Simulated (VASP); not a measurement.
# BiMoI (P4/nmm) in VASP: single point with PBE0

Aim: the single point of BiMoI with PBE0.

All numbers are computed with VASP 6.6.1; they aren't measurements. Logs are shortened: lines on timing, memory, paths and dates and some standing lists are left out, and cuts for length are marked.

## 1. The structure

The structure is tetragonal, space group P4/nmm (No. 129). The conventional cell has a = 4.080 Å, b = 4.080 Å, c = 9.352 Å, α = 90.00°, β = 90.00°, γ = 90.00°. Around Bi (site symmetry 4mm) lie 4 Mo at 2.39 Å. Mo (site symmetry -4m2) is surrounded by 4 Bi at 2.39 Å. I (site symmetry 4mm) has 4 Bi at 3.44 Å and 4 Mo at 3.73 Å as nearest neighbours.

The cell was built by a generator and needn't be a form met in nature.

## 2. Single point, PBE0

Input file POSCAR:

```
BiMoI
1.0
    4.0800210000      0.0000000000      0.0000000000
    0.0000000000      4.0800210000      0.0000000000
    0.0000000000      0.0000000000      9.3520560000
Bi Mo I
2 2 2
Direct
    0.2500000000      0.2500000000      0.1335800000
    0.7500000000      0.7500000000      0.8664200000
    0.2500000000      0.7500000000      0.0000000000
    0.7500000000      0.2500000000      0.0000000000
    0.2500000000      0.2500000000      0.6658600000
    0.7500000000      0.7500000000      0.3341400000
```

Input file INCAR.step1:

```
PREC     = Accurate       # precision mode
ENCUT    = 520            # plane-wave cutoff, eV
EDIFF    = 1E-5           # SCF threshold, eV
ISMEAR   = -1             # smearing method
SIGMA    = 0.1            # smearing width, eV
LREAL    = F              # projectors in reciprocal space
LASPH    = T              # aspherical terms in the spheres
NELM     = 60             # most SCF steps
ALGO     = Normal         # electronic algorithm
ISIF     = 2              # what is computed and relaxed
LWAVE    = T              # write WAVECAR
GGA      = PE             # functional
NBANDS   = 45             # bands
```

Input file INCAR.step2:

```
PREC     = Accurate       # precision mode
ENCUT    = 520            # plane-wave cutoff, eV
EDIFF    = 1E-6           # SCF threshold, eV
ISMEAR   = -1             # smearing method
SIGMA    = 0.1            # smearing width, eV
LREAL    = F              # projectors in reciprocal space
LASPH    = T              # aspherical terms in the spheres
NELM     = 60             # most SCF steps
ALGO     = Normal         # electronic algorithm
ISIF     = 2              # what is computed and relaxed
LWAVE    = F              # write WAVECAR
LCHARG   = T              # write CHGCAR
GGA      = PE             # functional
LHFCALC  = T              # exact exchange
AEXX     = 0.25           # exact-exchange fraction
PRECFOCK = Fast         
HFRCUT   = -1           
LELF     = T              # ELF
LVHAR    = T            
ISTART   = 1            
NBANDS   = 45             # bands
```

Input file KPOINTS:

```
Automatic mesh
0
Gamma
  3 3 1
```

Potentials or basis: VASP PAW PBE potentials, release 64 (Bi_d, Mo_sv, I).

The run is started by

```bash
$ cat potpaw_PBE.64/Bi_d/POTCAR potpaw_PBE.64/Mo_sv/POTCAR potpaw_PBE.64/I/POTCAR > POTCAR
$ cp INCAR.step1 INCAR
$ mpirun -np 1 vasp_std > vasp.out
$ cp INCAR.step2 INCAR
$ mpirun -np 1 vasp_std > vasp.out
```

OUTCAR:

```text
PREC = Accurate
   ENCUT = 520
   EDIFF = 1E-6
   ISMEAR = -1
   LREAL = F
   LASPH = T
   NELM = 60
   ISIF = 2
   GGA = PE
   LHFCALC = T
   AEXX = 0.25
   PRECFOCK = Fast
   ISTART = 1

 ion  position               nearest neighbor table
   1  0.250  0.250  0.134-   3 2.39   4 2.39   3 2.39   4 2.39   6 3.44   6 3.44   6 3.44   6 3.44
                             2 3.82   2 3.82   2 3.82   2 3.82
   2  0.750  0.750  0.866-   3 2.39   4 2.39   4 2.39   3 2.39   5 3.44   5 3.44   5 3.44   5 3.44
                             1 3.82   1 3.82   1 3.82   1 3.82
   3  0.250  0.750  0.000-   1 2.39   2 2.39   1 2.39   2 2.39   4 2.89   4 2.89   4 2.89   4 2.89

   4  0.750  0.250  0.000-   1 2.39   2 2.39   2 2.39   1 2.39   3 2.89   3 2.89   3 2.89   3 2.89

   5  0.250  0.250  0.666-   2 3.44   2 3.44   2 3.44   2 3.44
   6  0.750  0.750  0.334-   1 3.44   1 3.44   1 3.44   1 3.44

  LATTYP: Found a simple tetragonal cell.
 ALAT       =     4.0800210000
 C/A-ratio  =     2.2921587904

  Lattice vectors:

 A1 = (   4.0800210000,   0.0000000000,   0.0000000000)
 A2 = (   0.0000000000,   4.0800210000,   0.0000000000)
 A3 = (   0.0000000000,   0.0000000000,   9.3520560000)

Analysis of symmetry for initial positions (statically):
=====================================================================
 Subroutine PRICEL returns:
 Original cell was already a primitive cell.

 Routine SETGRP: Setting up the symmetry group for a
 simple tetragonal supercell.

 Subroutine GETGRP returns: Found 16 space group operations
 (whereof  4 operations were pure point group operations)
 out of a pool of 16 trial point group operations.

The static configuration has the point symmetry C_2h.
 The point group associated with its full space group is D_4h.

Analysis of symmetry for dynamics (positions and initial velocities):
=====================================================================
 Subroutine PRICEL returns:
 Original cell was already a primitive cell.

 Routine SETGRP: Setting up the symmetry group for a
 simple tetragonal supercell.

 Subroutine GETGRP returns: Found 16 space group operations
 (whereof  4 operations were pure point group operations)
 out of a pool of 16 trial point group operations.

The dynamic configuration has the point symmetry C_2h.
 The point group associated with its full space group is D_4h.

 Subroutine INISYM returns: Found 16 space group operations
 (whereof  4 operations are pure point group operations),
 and found     1 'primitive' translations

----------------------------------------------------------------------------------------

                                     Primitive cell

  volume of cell :     155.6797

  direct lattice vectors                    reciprocal lattice vectors
     4.080021000  0.000000000  0.000000000     0.245096778  0.000000000  0.000000000
     0.000000000  4.080021000  0.000000000     0.000000000  0.245096778  0.000000000
     0.000000000  0.000000000  9.352056000     0.000000000  0.000000000  0.106928359

  length of vectors
     4.080021000  4.080021000  9.352056000     0.245096778  0.245096778  0.106928359

  position of ions in fractional coordinates (direct lattice)
     0.250000000  0.250000000  0.133580000
     0.750000000  0.750000000  0.866420000
     0.250000000  0.750000000  0.000000000
     0.750000000  0.250000000  0.000000000
     0.250000000  0.250000000  0.665860000
     0.750000000  0.750000000  0.334140000

  ion indices of the primitive-cell ions
   primitive index   ion index
                 1           1
                 2           2
                 3           3
                 4           4
                 5           5
                 6           6

----------------------------------------------------------------------------------------

 KPOINTS: Automatic mesh

Automatic generation of k-mesh.
 Grid dimensions read from file:
 generate k-points for:    3    3    1

 Generating k-lattice:

  Cartesian coordinates                     Fractional coordinates (reciprocal lattice)
     0.081698926  0.000000000  0.000000000     0.333333333  0.000000000  0.000000000
     0.000000000  0.081698926  0.000000000     0.000000000  0.333333333  0.000000000
     0.000000000  0.000000000  0.106928359     0.000000000  0.000000000  1.000000000

  Length of vectors
     0.081698926  0.081698926  0.106928359

  Shift w.r.t. Gamma in fractional coordinates (k-lattice)
     0.000000000  0.000000000  0.000000000

 Subroutine IBZKPT returns following result:
 ===========================================

 Found      3 irreducible k-points:

 Following reciprocal coordinates:
            Coordinates               Weight
  0.000000  0.000000  0.000000      1.000000
  0.333333  0.000000  0.000000      4.000000
  0.333333  0.333333  0.000000      4.000000
   k-points           NKPTS =      3   k-points in BZ     NKDIM =      9   number of bands    NBANDS=     45
   number of dos      NEDOS =    301   number of ions     NIONS =      6
   total plane-waves  NPLWV =  63000
   dimension x,y,z NGX =    30 NGY =   30 NGZ =   70
   dimension x,y,z NGXF=    60 NGYF=   60 NGZF=  140
   ions per type =               2   2   2
   NGX,Y,Z   is equivalent  to a cutoff of  12.22, 12.22, 12.44 a.u.
   NGXF,Y,Z  is equivalent  to a cutoff of  24.45, 24.45, 24.89 a.u.
 SYSTEM =  unknown system
   PREC   = accura    normal or accurate (medium, high low for compatibility)
   ISTART =      1    job   : 0-new  1-cont  2-samecut
   ICHARG =      0    charge: 1-file 2-atom 10-const
   ISPIN  =      1    spin polarized calculation?
   LNONCOLLINEAR =      F non collinear calculations
   LSORBIT =      F    spin-orbit coupling
   LASPH  =      T    aspherical Exc in radial PAW
   ENCUT  =  520.0 eV  38.22 Ry    6.18 a.u.   7.59  7.59 17.39*2*pi/ulx,y,z
   NELM   =     60;   NELMIN=  2; NELMDL=  0     # of ELM steps
   EDIFF  = 0.1E-05   stopping-criterion for ELM
   LREAL  =      F    real-space projection
   EDIFFG = 0.1E-04   stopping-criterion for IOM
   NSW    =      0    number of steps for IOM
   IBRION =     -1    ionic relax: 0-MD 1-quasi-New 2-CG
   NFREE  =      0    steps in history (QN), initial steepest desc. (CG)
   ISIF   =      2    stress and relaxation
   ISYM   =      3    0-nonsym 1-usesym 2-fastsym
   POTIM  = 0.5000    time-step for ionic-motion
   TEBEG  =    0.0;   TEEND  =   0.0 temperature during run
   PSTRESS=    0.0 pullay stress
   NELECT =      72.0000    total number of electrons
   NUPDOWN=      -1.0000    fix difference up-down
   EMIN   =  10.00;   EMAX   =-10.00  energy-range for DOS
   EFERMI =   0.00;   METHOD = LEGACY
   ISMEAR =    -1;   SIGMA  =   0.10  broadening in eV -4-tet -1-fermi 0-gaus
   EFERMI_NEDOS =   21; number of points for ismear=-14 and -15
   IALGO  =     38    algorithm
   IMIX   =      1    mixing-type and parameters
     AMIX     =   0.40;   BMIX     =  1.00
     AMIX_MAG =   1.60;   BMIX_MAG =  1.00
  volume/ion in A,a.u.               =      25.95       175.10
  Fermi-wavevector in a.u.,A,eV,Ry     =   1.266023  2.392437 21.807622  1.602815
  Thomas-Fermi vector in A             =   2.399246
   LORBIT       =      0    0 simple, 1 ext, 2 COOP (PROOUT), +10 PAW based schemes
   GGA     = PE    functional components
   LHFCALC =     T    Hartree Fock is set to
   PRECFOCK=fast      Normal, Fast or Accurate (Low or Medium for compatibility)
   ENCUT4O =  -1.0   cutoff for four orbital integrals eV
   NKREDX  =     1    reduce k-point grid by
   NKREDY  =     1    reduce k-point grid by
   NKREDZ  =     1    reduce k-point grid by
   AEXX    =    0.2500 exact exchange contribution
   HFSCREEN=    0.0000 screening length (either q_TF or 0.3 A-1)
   HFSCREENC=   0.0000 screening length for correlation (either q_TF or 0.3 A-1)
   ENCUTFOCK=  -1.0 apply spherical cutoff to Coloumb kernel
   IVDW    =     0    specifies the selected vdW correction
   LEPSILON=     F    determine dielectric tensor
   LRPA    =     F    only Hartree local field effects (RPA)
 non-spin polarized calculation
  energy-cutoff  :      520.00
  volume of cell :      155.68
 maximum number of plane-waves:      4219
 NGX is ok and might be reduce to    30
  NGX = 16; NGY = 16; NGZ = 36

 number of electron      71.9999992 magnetization

 Free energy of the ion-electron system (eV)
  ---------------------------------------------------
  ext. energy  EPLUGINS =         0.00000000
  ---------------------------------------------------
  free energy    TOTEN  =       -29.94792401 eV

  energy without entropy =      -29.93241514  energy(sigma->0) =      -29.94016958

 E-fermi :   7.3877     XC(G=0):  -8.0801

 val. band max:        6.9364020527   @ k =   0.3333   0.0000   0.0000
 cond. band min:       7.8346642848   @ k =   0.3333   0.0000   0.0000
 fundamental gap:      0.8982622321
 Fermi energy:         7.3876622477

 k-point     1 :       0.0000    0.0000    0.0000
  band No.  band energies     occupation
      1     -57.8001      2.00000
      2     -57.6270      2.00000
      3     -31.1940      2.00000
      4     -31.1940      2.00000
      5     -30.6726      2.00000
      6     -30.4920      2.00000
[... 37 lines left out ...]
     44      13.8057      0.00000
     45      14.0680      0.00000

 k-point     2 :       0.3333    0.0000    0.0000
  band No.  band energies     occupation
      1     -57.7471      2.00000
      2     -57.6723      2.00000
      3     -31.0428      2.00000
      4     -31.0311      2.00000
      5     -30.6729      2.00000
      6     -30.6686      2.00000
[... 37 lines left out ...]
     44      13.8693      0.00000
     45      14.7593      0.00000

 k-point     3 :       0.3333    0.3333    0.0000
  band No.  band energies     occupation
      1     -57.7273      2.00000
      2     -57.6944      2.00000
      3     -31.2799      2.00000
      4     -31.1038      2.00000
      5     -30.6166      2.00000
      6     -30.5728      2.00000
[... 37 lines left out ...]
     44      12.3376      0.00000
     45      15.1720      0.00000

------------------------ aborting loop because EDIFF is reached ----------------------------------------

  FORCE on cell =-STRESS in cart. coord.  units (eV):
  Direction    XX          YY          ZZ          XY          YZ          ZX
  --------------------------------------------------------------------------------------
  -------------------------------------------------------------------------------------
  Total       45.6346893     45.6346893     27.1643673      0.0000000      0.0000000      0.0000000
  in kB      469.6494144    469.6494144    279.5620912      0.0000000      0.0000000      0.0000000
  external PRESSURE =     406.2869733 kB  Pullay stress =       0.0000000 kB

 VOLUME and BASIS-vectors are now :
 -----------------------------------------------------------------------------
  energy-cutoff  :      520.00
  volume of cell :      155.68
      direct lattice vectors                 reciprocal lattice vectors
     4.080021000  0.000000000  0.000000000     0.245096778  0.000000000  0.000000000
     0.000000000  4.080021000  0.000000000     0.000000000  0.245096778  0.000000000
     0.000000000  0.000000000  9.352056000     0.000000000  0.000000000  0.106928359

 POSITION                                       TOTAL-FORCE (eV/Angst)
 -----------------------------------------------------------------------------------
      1.02001      1.02001      1.24925        -0.000000      0.000000     10.437318
      3.06002      3.06002      8.10281         0.000000     -0.000000    -10.437318
      1.02001      3.06002      0.00000        -0.000000     -0.000000      0.000000
      3.06002      1.02001      0.00000         0.000000      0.000000      0.000000
      1.02001      1.02001      6.22716         0.000000     -0.000000     -0.551006
      3.06002      3.06002      3.12490         0.000000     -0.000000      0.551006
 -----------------------------------------------------------------------------------
    total drift:                               -0.000003      0.000002      0.000001

  FREE ENERGIE OF THE ION-ELECTRON SYSTEM (eV)
  ---------------------------------------------------
  free  energy   TOTEN  =       -29.9479240061 eV

  energy  without entropy=      -29.9324151445  energy(sigma->0) =      -29.94016958
```

It took 4.6 min on 1 thread of Intel Xeon Platinum 8488C (Sapphire Rapids), shared host; peak memory 0.26 GiB.

What came out:

```yaml
Free_energy: -29.9479 eV
Pressure: 40.6 GPa
Largest_force: 10.437 eV/Å
Band_gap_on_the_k_mesh: none (metal or under the smearing width)
```

Forces on the atoms (eV/Å):
```
Bi    0.000   0.000  10.437
Bi    0.000   0.000 -10.437
Mo    0.000   0.000   0.000
Mo    0.000   0.000   0.000
I     0.000   0.000  -0.551
I     0.000   0.000   0.551
```

Caveat: the k mesh is coarse (spacing up to 0.67 Å⁻¹), so the values aren't converged, least of all with exact exchange; the pressure on the cell as given is tens of GPa; the PAW data sets were made with another functional, which shifts forces and pressure a little; spin-orbit coupling is left out, which moves the levels of the heavy elements; this functional lacks dispersion, which binds the layers, so the pressure and a relaxed spacing across them are unreliable.
